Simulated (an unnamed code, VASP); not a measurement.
# GaN ((7,0) GaN nanotube): VASP beside the unnamed code, part 3 of 3

Aim: how closely do two programs agree when they are given the same cell, functional and k mesh? Of the first pair: The structure shown is the start of the unnamed-code relaxation below; VASP solves that cell, so the two are compared at the walk's first step.

VASP 6.6.1 and the unnamed code.

So far. Step 4 (Side by side): The forces differ by 4.9 meV/Å r.m.s., which is 1.3 % of the r.m.s. force of 0.377 eV/Å (both taken over all components). Step 5 (unnamed code: relaxation, PBE): This is the run of step 2 again, met here at its other cell.

### 6. VASP: single point, PBE, cell relaxed in part, pair 2

Level of this step: PBE; plane waves and PAW (Ga_d, N) (VASP).

The same cell, functional, mesh and smearing now go to VASP, with its own data sets.

File INCAR:

```
SYSTEM = GaN
PREC = Accurate
ENCUT = 600
EDIFF = 1E-06
NELM = 120
ISMEAR = -1
SIGMA = 0.05
LREAL = .FALSE.
ALGO = Normal
GGA = PE
NBANDS = 148
LORBIT = 11
LWAVE = .FALSE.
LCHARG = .FALSE.
ISIF = 2
LASPH = .TRUE.
GGA_COMPAT = .FALSE.
EFERMI = MIDGAP
KPAR = 4
```

File POSCAR:

```
GaN
1.0
   13.9400000000      0.0000000000      0.0000000000
    0.0000000000     13.7610000000      0.0000000000
    0.0000000000      0.0000000000      5.5155243771
Ga N
14 14
Direct
    0.2685183900      0.6127987189      0.9987371762
    0.2685183900      0.3871796094      0.9987371762
    0.4428597731      0.7532978335      0.9987172517
    0.4428597731      0.2466804948      0.9987172517
    0.6601087982      0.7031899510      0.9987210048
    0.6601087982      0.2967883774      0.9987210048
    0.7569680173      0.4999891642      0.9987400739
    0.2430111214      0.4999891642      0.4987400739
    0.3398703405      0.7031899510      0.4987210048
    0.3398703405      0.2967883774      0.4987210048
    0.5571193656      0.7532978335      0.4987172517
    0.5571193656      0.2466804948      0.4987172517
    0.7314607487      0.6127987189      0.4987371762
    0.7314607487      0.3871796094      0.4987371762
    0.2584706017      0.6177166404      0.3346166323
    0.2584706017      0.3822616879      0.3346166323
    0.4403956525      0.7642863876      0.3345876696
    0.4403956525      0.2356919407      0.3345876696
    0.6670477210      0.7120254041      0.3346019052
    0.6670477210      0.2879529242      0.3346019052
    0.7681437634      0.4999891642      0.3346299772
    0.2318353753      0.4999891642      0.8346299772
    0.3329314177      0.7120254041      0.8346019052
    0.3329314177      0.2879529242      0.8346019052
    0.5595834862      0.7642863876      0.8345876696
    0.5595834862      0.2356919407      0.8345876696
    0.7415085370      0.6177166404      0.8346166323
    0.7415085370      0.3822616879      0.8346166323
```

File KPOINTS:

```
Automatic mesh
0
Gamma
1 1 15
0 0 0
```

Potentials, in the order of the species: Ga_d and N (PBE family, release 64).

Started as:

```sh
$ mpirun -np 4 vasp_std
```

The program printed:

```text
[banner, memory and clock lines left out]
running    4 mpi-ranks, on    1 nodes
[...]
[... a notice as in an earlier step ...]

 LDA part: xc-table for (Slater+PW92), standard interpolation
 POSCAR, INCAR and KPOINTS ok, starting setup
[...]
entering main loop
       N       E                     dE             d eps       ncg     rms          rms(c)
DAV:   1     0.341719839474E+04    0.34172E+04   -0.11578E+05  2440   0.222E+03
DAV:   2     0.825263030526E+03   -0.25919E+04   -0.25046E+04  2472   0.607E+02
DAV:   3    -0.223533162340E+02   -0.84762E+03   -0.81200E+03  3152   0.252E+02
DAV:   4    -0.184645385771E+03   -0.16229E+03   -0.15992E+03  3056   0.963E+01
[...]
DAV:  21    -0.158138467689E+03   -0.24679E-04   -0.66016E-06  2452   0.372E-02    0.410E-03
DAV:  22    -0.158138479739E+03   -0.12050E-04   -0.63179E-06  2120   0.164E-02    0.190E-03
DAV:  23    -0.158138479941E+03   -0.20221E-06   -0.53936E-06  2560   0.253E-02
   1 F= -.15813848E+03 E0= -.15813848E+03  d E =-.557017E-08
```

OUTCAR, selected parts (step 6):

```text
  Total       -0.6199914     -0.5839182     -0.8457734      0.0000000      0.0000000      0.0000000
  in kB       -0.9388510     -0.8842254     -1.2807520      0.0000000      0.0000000      0.0000000
  external PRESSURE =      -1.0346095 kB  Pullay stress =       0.0000000 kB

 POSITION                                       TOTAL-FORCE (eV/Angst)
 -----------------------------------------------------------------------------------
      3.74315      8.43272      5.50856        -0.009571      0.005921      0.003985
      3.74315      5.32798      5.50856        -0.009571     -0.005921      0.003985
      6.17347     10.36613      5.50845        -0.002108      0.009648      0.003610
      6.17347      3.39457      5.50845        -0.002108     -0.009648      0.003610
      9.20192      9.67660      5.50847         0.006515      0.008612      0.004006
      9.20192      4.08410      5.50847         0.006515     -0.008612      0.004006
     10.55213      6.88035      5.50858         0.010447      0.000000      0.004126
      3.38758      6.88035      2.75081        -0.010447      0.000000      0.004126
      4.73779      9.67660      2.75071        -0.006515      0.008612      0.004006
      4.73779      4.08410      2.75071        -0.006515     -0.008612      0.004006
      7.76624     10.36613      2.75069         0.002108      0.009648      0.003610
      7.76624      3.39457      2.75069         0.002108     -0.009648      0.003610
     10.19656      8.43272      2.75080         0.009571      0.005921      0.003985
     10.19656      5.32798      2.75080         0.009571     -0.005921      0.003985
[...]
-----------------------------------------------------------------------------------
    total drift:                                0.000009      0.000008     -0.000283

  FREE ENERGIE OF THE ION-ELECTRON SYSTEM (eV)
  ---------------------------------------------------
  free  energy   TOTEN  =      -158.1384799413 eV

  energy  without entropy=     -158.1384799357  energy(sigma->0) =     -158.13847994

[... 1 part as in an earlier step ...]

[... 2 further parts left out ...]
[key lines of the parts left out:]
E-fermi :  -1.3376
```

### 7. Side by side

What differs besides the data sets and the points named for the pairs above, as far as they apply: the cutoff is 420 eV in the unnamed code and 600 eV in VASP; the unnamed code's pressure holds a Pulay correction, VASP's none. Total energies have different zeros and are not compared.

Compared:

| quantity | unnamed code | VASP | difference |
| --- | --- | --- | --- |
| pressure (GPa) | 0.01 | -0.10 | +0.12 |
| gap on the k mesh (eV) | 1.926 | 1.925 | +0.001 |

The largest component of a force difference here is 11 meV/Å. A gap on the mesh is an upper bound, since the band edges may lie between its points.

### 8. What came out

```json
{
  "r.m.s. force difference (single point, PBE, start cell, pair 1)": "1.3 % of the r.m.s. force",
  "difference in gap on the k mesh (single point, PBE, cell relaxed in part, pair 2)": "0.0011 eV"
}
```

What this shows: The r.m.s. force difference is 1.3 % of the r.m.s. force (single point, PBE, start cell, pair 1), within the 3 % picked in this series as the mark of a large difference. Such differences can come from data sets, numerical settings and the points named under the comparisons, not from the functional's error against experiment.

[Lines on the potential files, build, host, timing and source positions are cut from VASP's logs without a mark.]

[Logs are printed without paths, hosts, clocks, repeated set-up lines and the standing remarks that a program may print on its own settings, such as how far it seeks lower states.]

[Hosts, paths, dates, database ids (printed as entryN), source tags and the programs' standing remarks are cut or masked in the printed files.]

[VASP runs that did not converge can be left out without a line of their own.]
